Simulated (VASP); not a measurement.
Calculation: LDA (Ceperley-Alder, Perdew-Zunger), VASP's LDA PAW potentials (set 64) (plane waves; VASP 6.6.1).

VASP ran on this input.

KPOINTS:
```
Automatic
0
Gamma
7 7 7
0 0 0
```

INCAR:
```
! general
SYSTEM   =  CdTe
PREC     =  Accurate
ENCUT    =  400
LREAL    =  .FALSE.
LASPH    =  .TRUE.

! electronic loop
EDIFF    =  1E-8
NELM     =  100
ALGO     =  Normal
LMAXMIX  =  4

! smearing
ISMEAR   =  0
SIGMA    =  0.05

! ions
IBRION   =  1
NSW      =  30
ISIF     =  2
EDIFFG   =  -0.001

! output
LWAVE    =  .FALSE.
LCHARG   =  .FALSE.
```

**POSCAR**
```
CdTe
1.0
  0.0000000000   3.2240787362   3.2240787362
  3.2240787362   0.0000000000   3.2240787362
  3.2240787362   3.2240787362   0.0000000000
Cd Te
1 1
Cartesian
  3.2240787362   3.2240787362   0.0000000000
  1.6120393681   1.6120393681   1.6120393681
```

POTCAR, in this order: Cd Te (LDA.64 set). Program: vasp_std.

The resulting files:

### OSZICAR
```
       N       E                     dE             d eps       ncg     rms          rms(c)
DAV:   1     0.926773011242E+02    0.92677E+02   -0.73665E+03   520   0.976E+02
DAV:   2    -0.250537529829E+01   -0.95183E+02   -0.91535E+02   605   0.262E+02
DAV:   3    -0.624926558801E+01   -0.37439E+01   -0.37366E+01   610   0.552E+01
DAV:   4    -0.628926487870E+01   -0.39999E-01   -0.39992E-01   765   0.488E+00
DAV:   5    -0.628935954252E+01   -0.94664E-04   -0.94664E-04   585   0.225E-01    0.607E+00
DAV:   6    -0.607067813729E+01    0.21868E+00   -0.45589E-01   575   0.940E+00    0.487E+00
DAV:   7    -0.604846017738E+01    0.22218E-01   -0.10476E-01   595   0.247E+00    0.178E+00
DAV:   8    -0.604640073933E+01    0.20594E-02   -0.10299E-02   550   0.146E+00    0.490E-01
DAV:   9    -0.604610746025E+01    0.29328E-03   -0.80483E-04   600   0.341E-01    0.130E-01
DAV:  10    -0.604609553507E+01    0.11925E-04   -0.98153E-05   573   0.976E-02    0.555E-02
DAV:  11    -0.604609923109E+01   -0.36960E-05   -0.20615E-05   604   0.459E-02    0.280E-02
DAV:  12    -0.604609848446E+01    0.74663E-06   -0.18360E-06   566   0.124E-02    0.144E-02
DAV:  13    -0.604609845313E+01    0.31328E-07   -0.70730E-07   565   0.467E-03    0.551E-03
DAV:  14    -0.604609844101E+01    0.12118E-07   -0.40037E-08   585   0.199E-03    0.292E-03
DAV:  15    -0.604609843817E+01    0.28488E-08   -0.50806E-09   295   0.583E-04
   1 F= -.60460984E+01 E0= -.60460984E+01  d E =-.604610E+01
```

OUTCAR:
```
------------------------ aborting loop because EDIFF is reached ----------------------------------------
  FORCE on cell =-STRESS in cart. coord.  units (eV):
  Direction    XX          YY          ZZ          XY          YZ          ZX
  --------------------------------------------------------------------------------------
  Total       -0.3651102     -0.3651102     -0.3651102     -0.0000000      0.0000000      0.0000000
  in kB       -8.7274544     -8.7274544     -8.7274544     -0.0000000      0.0000000      0.0000000
  external PRESSURE =      -8.7274544 kB  Pullay stress =       0.0000000 kB
  volume of cell :       67.03
      direct lattice vectors                 reciprocal lattice vectors
     0.000000000  3.224078736  3.224078736    -0.155083061  0.155083061  0.155083061
     3.224078736  0.000000000  3.224078736     0.155083061 -0.155083061  0.155083061
     3.224078736  3.224078736  0.000000000     0.155083061  0.155083061 -0.155083061
  FREE ENERGIE OF THE ION-ELECTRON SYSTEM (eV)
  ---------------------------------------------------
  free  energy   TOTEN  =        -6.0460984382 eV

  energy  without entropy=       -6.0460984382  energy(sigma->0) =       -6.04609844

 reached required accuracy - stopping structural energy minimisation
```
(Selected blocks of OUTCAR.)

The compound is CdTe in the zinc blende structure. This cell is one point of a volume scan, at 1.02 of the reference volume. The start is the result of an earlier pass.
